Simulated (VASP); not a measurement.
# Li: single point with PBE

The system is Li.

```
CELL_PARAMETERS angstrom
-1.70040 1.70040 1.70040
1.70040 -1.70040 1.70040
1.70040 1.70040 -1.70040
ATOMIC_POSITIONS crystal
Li 0.00000 0.00000 0.00000
```

```yaml
Program: VASP 6.6.1
Task: single point
Functional: PBE
Potentials_or_basis: VASP PAW PBE potentials, release 64 (Li_sv)
Cutoff: 520 eV
k_mesh: 16 × 16 × 16
Occupations: fermi-dirac, width 0.1 eV
Spin: no spin polarisation
```

The band gap on the k mesh is none (metal or under the smearing width).

Levels at points of the mesh, in eV from the Fermi level:
```csv
k point,band 1,band 2,band 3,band 4,band 5,band 6
"(0.00, 0.00, 0.00)",-46.47,-3.60,14.93,14.93,14.93,19.76
"(0.50, 0.00, 0.00)",-46.45,0.24,3.36,10.59,12.08,13.89
"(0.50, 0.50, 0.50)",-46.44,5.63,5.63,5.63,7.91,7.91
```

It took 5.4 s on 1 thread of Intel(R) Xeon(R) 6975P-C (Granite Rapids), on a shared host, peak memory 0.13 GiB.
